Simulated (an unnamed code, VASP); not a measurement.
# Cross-check of PbS between VASP and the unnamed code

One calculation is typed for both programs; each brings its own data sets. How far apart do they land? The cell is taken from a series of runs on this material, whose earlier steps may have relaxed, scaled, displaced or heated it; both programs get it as it stands.

Program: the unnamed code. Level of theory: plane waves, with VASP 6.6.1 beside it; HSE06. Results are calculated unless marked as measured.

### 1. The starting structure

Symmetry: I4/mmm, No. 139, tetragonal system. Conventional cell: a = 4.257 Å, b = 4.257 Å, c = 5.873 Å, α = 90.00°, β = 90.00°, γ = 90.00°. Nearest to Pb lie 6 S at 2.94 to 3.01 Å. Nearest to S lie 6 Pb at 2.94 to 3.01 Å. Farther neighbours and most contacts between anions are not listed.

### 2. The unnamed code: single point, HSE06

The unnamed code runs on its PAW soft_1 files.

With cell and atoms fixed, the geometry can't cause a difference; cores, projectors, grids and the points listed under the comparison can.

Contents of input.yaml:

```yaml
crystal:
  lattice:
    - [4.25740962, 0.0, 0.0]
    - [0.0, 4.25740962, 0.0]
    - [0.0, 0.0, 5.872990269]
  atoms:
    - { symbol: Pb, position: [0.0, 0.0, 0.0] }
    - { symbol: Pb, position: [0.5, 0.5, 0.5] }
    - { symbol: S, position: [1.0, 0.0, 0.5] }
    - { symbol: S, position: [0.5, 0.5, 1.0] }
kpoints:
  mp_grid: { grid: [5, 5, 3] }
scf:
  occupations: { method: fermi_dirac, width: 0.02 }
hamiltonian:
  xc: hse06
  pseudopotentials: { kind: paw, paw: { folder: soft_1 } }
basis:
  ecutwfc: 600
output:
  forces: true
  stress: true
  write_density: true
  write_potential: true
  elf: true
  volumetric_format: npy
```

Launch:

```
$ dft run input.yaml --threads 8 --pin off --max-ram 18432MiB --backend cpu --events-out ev --progress --plain --runs-dir out
```

Numbers of over 12 decimals in the logs are rounded to 6 here.

Log:

```text
Warning: output.stress: scf.convergence.dr2_threshold = 1e-7 eV (the SCF's general default) is looser than the 4e-10 eV advised for a printed stress (1e-10 eV for each atom of the cell: 4). What an SCF threshold leaves in a stress goes as its square root, and in the free energy as the threshold itself, and one threshold admits the most on a small cell: [figures from the program's tests cut] Set scf.convergence.dr2_threshold to 4e-10 eV or tighter. The threshold is an SCF's pass mark: one that does not reach it within its budget of iterations ends unconverged, or closes short of it on a stop that the run arms, and scf.convergence.dr2_threshold's page says what that costs each kind of run
Warning: output.stress: scf.exx.energy_threshold = 1e-6 eV is looser than the 4e-8 eV advised for a stress under a hybrid functional (1e-8 eV for each atom of the cell: 4). Every SCF of the exchange loop can meet its threshold on dr2 while the loop round them stops early: no threshold on dr2 bounds what that leaves in the stress. Set scf.exx.energy_threshold to 4e-8 eV or tighter. The threshold is the loop's pass mark: a loop that does not reach it within its budget of cycles ends unconverged, and scf.exx.energy_threshold's page has the law
Engine: dft, aarch64-unknown-linux-gnu
Pseudopotentials: kind: paw
Pseudopotential: Pb, paw, valence charge 14, recommended cutoff 420 eV (normal), soft_1/Pb.paw
Pseudopotential: S, paw, valence charge 6, recommended cutoff 420 eV (normal), soft_1/S.paw
Functional definition: HSE06
  parameter a = 0.25
  parameter omega = 0.11/bohr
  exchange = pbe_x - a*pbe_x_sr(omega) + a*exact_x_sr(omega)
  correlation = pbe_c
Crystal: 4 atoms, lattice volume = 106.451 Å³
Basis set: ecut = 600 eV, 3543 PW (Γ), exchange–correlation on 72×72×96 points (8 copies of the dense FFT grid, shifted against one another)
Bands: 24, of which v1, the nominal top of the filled ones, is band 20 counted from 1 (19 counted from 0)
Symmetry: 32 space group operations
Space group: I4/mmm (ITA 139), of the structure as read, at distance tolerance 4.7e-5 Å
k-points: 12 of 75
Non-local potential: Pb, projectors of the file, l = 0: 2, l = 1: 2, l = 2: 2, l = 3: 1
Non-local potential: S, projectors of the file, l = 0: 2, l = 1: 2, l = 2: 1
PAW form: soft (Blöchl's): semilocal exchange-correlation on the pseudo side does not see the compensation charge
PAW frozen core: Pb, regenerated for the run's functional, and the local potential with it (the file was generated under x = pbe(κ = 0.804, μ = 0.219515), c = pbe(β = 0.066725))
PAW frozen core: S, regenerated for the run's functional, and the local potential with it (the file was generated under x = pbe(κ = 0.804, μ = 0.219515), c = pbe(β = 0.066725))
PAW one-centre angular grid: Pb, 590 points (default); XC on 64 Gauss nodes
PAW one-centre angular grid: S, 110 points (default); XC on 64 Gauss nodes
Initial density: superposition of atomic densities (chi_scale 0.1, normalization cell, long waves kept (reshape's long-wave potential 0.00 eV rms))
Initial wavefunctions: pseudopotential atomic-orbital guess
Functional: x = pbe(κ = 0.804, μ = 0.219515), c = pbe(β = 0.066725), warm-up for x = pbe(κ = 0.804, μ = 0.219515) + 0.25 (exact − pbe) at short range (hse, ω = 0.207870 Å⁻¹), c = pbe(β = 0.066725); HSE06 as pw.x's `hse` composes it (authors' and Libxc's form: `xc: wpbeh`)
SCF iter   1: F=—  HF=-25624.540304 eV  |F-HF|=—  |Δ(HF+E_count)|=         —  Δρ=3.04e-2  dr2=2.22e0  ethr=1.00e-1  ⟨swp⟩=4.4  Hψ=789  notcnv=0
preconditioner: auto → none  [insulator: Δε(μ)=1.890 eV  Ē_g=14.035 eV  σ=0.020 eV  W_gap=1.00  n_scr=20 (ndim 8)  ℏωp=22.8 eV  f_vac=0.000  D(μ)=0.00/eV (n_scr^D=0)]
iter 2 solved again at ethr=4.48e-4 eV; its pass at ethr=5.55e-3 eV (dr2=1.79e-1 eV) is discarded
SCF iter   2: F=—  HF=-25624.064929 eV  |F-HF|=—  |Δ(HF+E_count)|=   4.75e-1  Δρ=1.06e-2  dr2=1.71e-1  ethr=4.48e-4  ⟨swp⟩=4.7  Hψ=1374  notcnv=0  defer=6
SCF iter   3: F=—  HF=-25624.044138 eV  |F-HF|=—  |Δ(HF+E_count)|=   2.08e-2  Δρ=3.01e-3  dr2=7.38e-3  ethr=4.27e-4  ⟨swp⟩=6.1  Hψ=679  notcnv=0  defer=5
SCF iter   4: F=-25624.046652 eV  HF=-25624.046835 eV  |F-HF|=1.82e-4  |Δ(HF+E_count)|=   2.70e-3  Δρ=3.78e-4  dr2=2.32e-4  ethr=1.84e-5  ⟨swp⟩=6.2  Hψ=840  notcnv=0  defer=7
SCF 1 stopped early in 4 iterations: F = -25624.046652 eV  dr2 = 2.32e-4
  greatest PAW one-centre occupation: 0.981 electrons in one spin orbital (limit 2), on the Pb atom at site 1 (counted from 0), in its partial waves of l = 2
Initial density: handed on by an earlier stage of this run
Initial wavefunctions: those handed on with the density
Functional: x = pbe(κ = 0.804, μ = 0.219515) + 0.25 (exact − pbe) at short range (hse, ω = 0.207870 Å⁻¹), c = pbe(β = 0.066725); HSE06 as pw.x's `hse` composes it (authors' and Libxc's form: `xc: wpbeh`)
Exchange kernel: α = 0.2500, screened, ω = 0.2079 Å⁻¹, Wigner–Seitz truncation, v(0) = 1044.5601 eV·Å³, q-mesh 5×5×3, nearest image of the exchange supercell L = 17.62 Å, pair-density grid 24×24×32, without the augmentation charges, whose exchange is taken in its separable form by FFT convolution over the k-point mesh (sized by the pseudopotential files, 36×36×48 at the most), smooth part of the exact exchange by density-matrix convolution
Frozen-core exchange: fock
SCF iter   1: F=—  HF=-25632.003266 eV  |F-HF|=—  |Δ(HF+E_count)|=         —  Δρ=5.63e-3  dr2=2.63e-2  ethr=5.79e-6  ⟨swp⟩=8.2  Hψ=1365  notcnv=0
preconditioner: auto → none  [insulator: Δε(μ)=1.986 eV  Ē_g=15.923 eV  σ=0.020 eV  W_gap=1.00  n_scr=20 (ndim 8)  ℏωp=22.8 eV  f_vac=0.000  D(μ)=0.00/eV (n_scr^D=0)]
SCF iter   2: F=—  HF=-25631.993035 eV  |F-HF|=—  |Δ(HF+E_count)|=   1.02e-2  Δρ=1.40e-3  dr2=2.67e-3  ethr=5.79e-6  ⟨swp⟩=3.9  Hψ=885  notcnv=0
SCF iter   3: F=—  HF=-25632.003642 eV  |F-HF|=—  |Δ(HF+E_count)|=   1.06e-2  Δρ=9.01e-4  dr2=9.55e-4  ethr=3.05e-6  ⟨swp⟩=5.2  Hψ=959  notcnv=0  defer=1
SCF iter   4: F=—  HF=-25632.003327 eV  |F-HF|=—  |Δ(HF+E_count)|=   3.15e-4  Δρ=1.37e-4  dr2=3.89e-5  ethr=2.21e-6  ⟨swp⟩=3.9  Hψ=597  notcnv=0
SCF iter   5: F=-25632.003524 eV  HF=-25632.003526 eV  |F-HF|=2.02e-6  |Δ(HF+E_count)|=   1.99e-4  Δρ=7.17e-5  dr2=5.17e-6  ethr=3.79e-8  ⟨swp⟩=5.2  Hψ=931  notcnv=0  defer=1
SCF 2 stopped early in 5 iterations: F = -25632.003524 eV  dr2 = 5.17e-6
  greatest PAW one-centre occupation: 0.982 electrons in one spin orbital (limit 2), on the Pb atom at site 1 (counted from 0), in its partial waves of l = 2
hybrid outer 1: dexx = +1.223e-2 eV, tail = 4.66e-5 eV
Exchange kernel: α = 0.2500, screened, ω = 0.2079 Å⁻¹, Wigner–Seitz truncation, v(0) = 1044.5601 eV·Å³, q-mesh 5×5×3, nearest image of the exchange supercell L = 17.62 Å, pair-density grid 24×24×32, without the augmentation charges, whose exchange is taken in its separable form by FFT convolution over the k-point mesh (sized by the pseudopotential files, 36×36×48 at the most), smooth part of the exact exchange by density-matrix convolution
Frozen-core exchange: fock
SCF iter   1: F=—  HF=-25632.003144 eV  |F-HF|=—  |Δ(HF+E_count)|=         —  Δρ=3.72e-5  dr2=1.15e-6  ethr=5.82e-7  ⟨swp⟩=4.8  Hψ=667  notcnv=0
preconditioner: auto → none  [insulator: Δε(μ)=1.990 eV  Ē_g=15.891 eV  σ=0.020 eV  W_gap=1.00  n_scr=20 (ndim 8)  ℏωp=22.8 eV  f_vac=0.001  D(μ)=0.00/eV (n_scr^D=0)]
SCF iter   2: F=—  HF=-25632.003147 eV  |F-HF|=—  |Δ(HF+E_count)|=   2.23e-6  Δρ=1.44e-5  dr2=2.13e-7  ethr=2.68e-9  ⟨swp⟩=5.4  Hψ=887  notcnv=0  defer=1
SCF iter   3: F=—  HF=-25632.003147 eV  |F-HF|=—  |Δ(HF+E_count)|=   2.89e-8  Δρ=6.17e-6  dr2=2.01e-8  ethr=4.53e-10  ⟨swp⟩=4.2  Hψ=648  notcnv=0  defer=1
SCF iter   4: F=-25632.003147 eV  HF=-25632.003147 eV  |F-HF|=5.18e-9  |Δ(HF+E_count)|=   1.25e-7  Δρ=1.84e-6  dr2=6.16e-9  ethr=2.42e-11  ⟨swp⟩=5.2  Hψ=1001  notcnv=0  defer=2
SCF 3 converged in 4 iterations: F = -25632.003147 eV  dr2 = 6.16e-9
  Residual-converged pass: ⟨swp⟩=3.0  Hψ=542  notcnv=0  max |occ|·‖R‖ = 2.4e-6 eV (tolerance 2.4e-6 eV)  dr2=6.16e-9  dr2_onsite=6.79e-10  max |Δocc| = 0.0e0
hybrid outer 2: dexx = +5.887e-7 eV, tail = 2.49e-8 eV, Δε = 2.47e-3 eV (about 9.00e-5 eV left of the loop's levels)
hybrid SCF converged: 2 outer / 9 inner (+4 warm-up), last move |dexx| = 5.89e-7 eV, tail = 2.49e-8 eV
Stability not checked: this state was not tested for a lower state beside it, because the functional holds exact exchange (a hybrid, or Hartree-Fock), whose exchange loop this test does not read (fock_operator; see scf.lower_state_search)
Free energy (F): -25632.003147 eV
Frozen-core exchange: fock
Harris-Foulkes:  -25632.003147 eV  (|F-HF|=5.18e-9)
Internal energy: -25632.003147 eV  (E = F + TS)
E sigma→0 (E₀):  -25632.003147 eV
Fermi energy:    8.432690 eV
--- Per-component energies (eV) ---
  E_band       = -175.812318
  E_kinetic    = 791.315711
  E_local      = -2406.487551  (includes V_loc(G=0)·N_el)
  E_nonlocal   = 679.195825
  E_hartree    = 907.713112
  E_xc         = -472.417008
  E_vxc        = -354.277654  (∫ρ·V_xc dr)
  E_exx        = -84.991176  (= α·E_x^exact, valence–valence)
  E_paw        = -22040.692854  (= ΣΔE_a)
  E_vpaw       = -530.999429  (= ΣTr[D̂ρ^β])
  E_aug_tail   = -0.000017  (compensation charges beyond the density's cutoff)
  E_ewald      = -3006.114010
  E_core_change = 0.474821  (= ΣΔE_core)
  E_smearing   = -0.000000  (= −TS)
  E_closure    = -0.000000  (closes the sum)
  Σ components = -25632.003147   (vs F -25632.003147, Δ=0.00e0)
--- Forces (eV/Å), atoms counted from 1 ---
  atom   1  Pb    -0.00000000     0.00000000     0.00000000
  atom   2  Pb     0.00000000    -0.00000000     0.00000000
  atom   3  S      0.00000000     0.00000000    -0.00000000
  atom   4  S      0.00000000     0.00000000    -0.00000000
  max |Σ_I F_I| component: 1.84e-29 eV/Å
--- Stress (GPa, compression-positive) ---
       -0.773176      -0.000000       0.000000
        0.000000      -0.773176       0.000000
        0.000000       0.000000       0.743173
  P = ⅓ Tr σ = -0.2677 GPa (-2.677 kbar)
--- Band table (eV; the first three rows and the last of 12) ---
  k-point 0: bands = [... 16 lower, 4.1275, 5.3531, 5.5822, 5.5822, 12.3515]
  k-point 1: bands = [... 16 lower, 4.5943, 5.1988, 5.1988, 6.8057, 11.0400]
  k-point 2: bands = [... 16 lower, 4.8536, 5.0673, 5.7833, 6.3080, 11.7299]
  k-point 11: bands = [... 16 lower, 3.8378, 4.4042, 5.9059, 6.1536, 11.5513]
  guard bands above this table: 3 of the run's 24 bands. The solve was not asked for them (output.publish_guard_bands: true or output.eigenvalues: true publishes all)
```

Together with a second run for the bands (not shown), it took 5.6 min on 8 threads of Arm Neoverse V2, shared host.

The run ends at a pressure of -0.27 GPa.

[end of part 1 of 2]

[Lines on the potential files, build, host, timing and source positions are cut from VASP's logs without a mark.]

[Logs are printed without paths, hosts, clocks, repeated set-up lines and the standing remarks that a program may print on its own settings, such as how far it seeks lower states.]

[Hosts, paths, dates, database ids (printed as entryN), source tags and the programs' standing remarks are cut or masked in the printed files.]

[VASP runs that did not converge can be left out without a line of their own.]
